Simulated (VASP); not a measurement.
Method: LDA (Ceperley-Alder, Perdew-Zunger), VASP's LDA PAW potentials (set 64) (plane waves; VASP).

VASP ran on this input.

KPOINTS:
```
Automatic mesh
0
Gamma
8 8 4
0 0 0
```

### INCAR
```
PREC  =  Accurate
EDIFF  =  1E-8   # SCF stop (eV)
ALGO  =  Normal   # blocked Davidson
ENCUT  =  400
LMAXMIX  =  4   # l cut-off of mixed one-centre charges
SIGMA  =  0.01   # width (eV)
ISMEAR  =  0
NSW  =  1
NELM  =  100
LASPH  =  .TRUE.   # aspherical one-centre terms
IBRION  =  8
LWAVE  =  .FALSE.
LEPSILON  =  .TRUE.
SYSTEM  =  Ca(CdP)2
LCHARG  =  .FALSE.
LREAL  =  .FALSE.
```

File POSCAR:
```
Ca(CdP)2
1
    4.2021465472    -0.0000000000     0.0000000000
   -2.1010732736     3.6391661275    -0.0000000000
    0.0000000000     0.0000000000     6.8282746912
Ca Cd P
1 2 2
Direct
  1.0000000000   0.0000000000   0.0000000000
  0.3333330000   0.6666670000   0.6383010945
  0.6666670000   0.3333330000   0.3616989055
  0.6666670000   0.3333330000   0.7635405556
  0.3333330000   0.6666670000   0.2364594444
```

POTCAR, in this order: Ca_sv Cd P (LDA.64 set). Program: vasp_std.

Output

OUTCAR:
```


 HEAD OF MICROSCOPIC STATIC DIELECTRIC TENSOR (INDEPENDENT PARTICLE, excluding Hartree and local field effects)
 ------------------------------------------------------
          14.614826    -0.000000     0.000000
           0.000000    14.614829    -0.000000
          -0.000000    -0.000000    13.750074
 ------------------------------------------------------

 MACROSCOPIC STATIC DIELECTRIC TENSOR (including local field effects in DFT)
 ------------------------------------------------------
          13.720117    -0.000000     0.000000
          -0.000000    13.720120    -0.000000
           0.000000     0.000000    12.358059
 ------------------------------------------------------

 PIEZOELECTRIC TENSOR (including local field effects)  for field in x, y, z        (e  Angst)
          XX          YY          ZZ          XY          YZ          ZX
  --------------------------------------------------------------------------------
  x     0.00000     0.00000     0.00000     0.00000     0.00000     0.00000
  y     0.00000     0.00000     0.00000     0.00000     0.00000     0.00000
  z     0.00000     0.00000     0.00000     0.00000     0.00000     0.00000

 PIEZOELECTRIC TENSOR (including local field effects)  for field in x, y, z        (C/m^2)
          XX          YY          ZZ          XY          YZ          ZX
  --------------------------------------------------------------------------------
  x     0.00000     0.00000     0.00000     0.00000     0.00000     0.00000
  y     0.00000     0.00000     0.00000     0.00000     0.00000     0.00000
  z     0.00000     0.00000     0.00000     0.00000     0.00000     0.00000

 BORN EFFECTIVE CHARGES (including local field effects) (in |e|, cummulative output)
 ---------------------------------------------------------------------------------
 ion    1
    1     2.58911     0.00000     0.00000
    2     0.00000     2.58911    -0.00000
    3     0.00000     0.00000     3.09552
 ion    2
    1     2.02929     0.00000    -0.00000
    2     0.00000     2.02929     0.00000
    3     0.00000     0.00000     1.77616
 ion    3
    1     2.02929     0.00000     0.00000
    2     0.00000     2.02929     0.00000
    3    -0.00000     0.00000     1.77616
 ion    4
    1    -3.32385     0.00000     0.00000
    2     0.00000    -3.32385     0.00000
    3    -0.00000    -0.00000    -3.32392
 ion    5
    1    -3.32385     0.00000     0.00000
    2     0.00000    -3.32385     0.00000
    3     0.00000    -0.00000    -3.32392

   1 f  =    7.907401 THz    49.683664 2PiTHz  263.762495 cm-1    32.702367 meV

   2 f  =    7.907400 THz    49.683657 2PiTHz  263.762461 cm-1    32.702363 meV

   3 f  =    7.864991 THz    49.417196 2PiTHz  262.347863 cm-1    32.526975 meV

   4 f  =    7.583783 THz    47.650314 2PiTHz  252.967771 cm-1    31.363992 meV

   5 f  =    7.583782 THz    47.650308 2PiTHz  252.967739 cm-1    31.363988 meV

   6 f  =    6.239463 THz    39.203703 2PiTHz  208.126090 cm-1    25.804335 meV

   7 f  =    5.410511 THz    33.995246 2PiTHz  180.475235 cm-1    22.376067 meV

   8 f  =    4.366973 THz    27.438501 2PiTHz  145.666544 cm-1    18.060342 meV

   9 f  =    4.366973 THz    27.438498 2PiTHz  145.666525 cm-1    18.060339 meV

  10 f  =    3.224009 THz    20.257043 2PiTHz  107.541350 cm-1    13.333422 meV

  11 f  =    2.345355 THz    14.736302 2PiTHz   78.232633 cm-1     9.699606 meV

  12 f  =    2.345355 THz    14.736300 2PiTHz   78.232623 cm-1     9.699605 meV

  13 f/i=    0.002031 THz     0.012761 2PiTHz    0.067748 cm-1     0.008400 meV

  14 f/i=    0.009573 THz     0.060151 2PiTHz    0.319333 cm-1     0.039592 meV

  15 f/i=    0.009573 THz     0.060151 2PiTHz    0.319333 cm-1     0.039592 meV

 MACROSCOPIC STATIC DIELECTRIC TENSOR IONIC CONTRIBUTION
 ------------------------------------------------------
           7.223301    -0.000000     0.000000
          -0.000000     7.223303    -0.000000
           0.000000    -0.000000    13.135381
 ------------------------------------------------------

 ELASTIC MODULI CONTR FROM IONIC RELAXATION (kBar)
 Direction    XX          YY          ZZ          XY          YZ          ZX
 --------------------------------------------------------------------------------
 XX        -161.0712     84.2359    -34.4154     -0.0000     83.6094      0.0000
 YY          84.2359   -161.0713    -34.4154      0.0000    -83.6095     -0.0000
 ZZ         -34.4154    -34.4154   -179.8977      0.0000     -0.0000     -0.0000
 XY          -0.0000      0.0000      0.0000   -122.6536      0.0000     81.2238
 YZ          83.6094    -83.6095     -0.0000      0.0000    -69.0281     -0.0000
 ZX           0.0000     -0.0000     -0.0000     81.2238     -0.0000    -59.1708
 --------------------------------------------------------------------------------

 PIEZOELECTRIC TENSOR IONIC CONTR  for field in x, y, z        (C/m^2)
          XX          YY          ZZ          XY          YZ          ZX
  --------------------------------------------------------------------------------
  x     0.00000    -0.00000     0.00000     0.00000    -0.00000    -0.00000
  y    -0.00000     0.00000    -0.00000     0.00000    -0.00000    -0.00000
  z     0.00000     0.00000    -0.00000    -0.00000    -0.00000     0.00000
```
(Selected blocks of OUTCAR.)

### OUTCAR
```
 val. band max:        4.1135331740   @ k =   0.0000   0.0000   0.0000

 cond. band min:       5.0539268416   @ k =   0.0000   0.0000   0.0000


 Fermi energy:         4.2301681783

 k-point     1 :       0.0000    0.0000    0.0000
  band No.  band energies     occupation
      1     -36.0644      2.00000
      2     -17.4740      2.00000
      3     -17.3754      2.00000
      4     -17.3754      2.00000
      5      -7.3978      2.00000
      6      -6.7043      2.00000
      7      -5.1167      2.00000
      8      -5.1167      2.00000
      9      -5.0818      2.00000
     10      -5.0817      2.00000
     11      -4.6646      2.00000
     12      -4.6646      2.00000
     13      -4.4717      2.00000
     14      -4.2672      2.00000
     15      -4.2672      2.00000
     16      -4.1804      2.00000
     17      -1.2280      2.00000
     18       2.7005      2.00000
     19       2.7006      2.00000
     20       3.9646      2.00000
     21       4.1135      2.00000
     22       4.1135      2.00000
     23       5.0539      0.00000
     24       5.2606      0.00000
     25       6.4217      0.00000
     26       6.6195      0.00000

 k-point     2 :       0.1250    0.0000    0.0000
  band No.  band energies     occupation
      1     -36.0637      2.00000
      2     -17.4710      2.00000
      3     -17.3879      2.00000
      4     -17.3781      2.00000
      5      -7.2951      2.00000
      6      -6.6859      2.00000
      7      -5.0987      2.00000
      8      -5.0914      2.00000
      9      -5.0536      2.00000
     10      -5.0515      2.00000
     11      -4.6934      2.00000
     12      -4.6684      2.00000
     13      -4.4682      2.00000
     14      -4.3290      2.00000
     15      -4.2698      2.00000
     16      -4.0686      2.00000
     17      -1.0388      2.00000
     18       1.8280      2.00000
     19       2.5627      2.00000
     20       2.9507      2.00000
     21       3.7752      2.00000
     22       3.9101      2.00000
...
```

The dielectric response may not be converged in the k-mesh; for small gaps it tends to come out too large.

The structure comes from a computed database's CaCd2P2 entry (P-3m1); how it stands against other phases isn't given here. It was relaxed first, which changed the volume by -7 %.
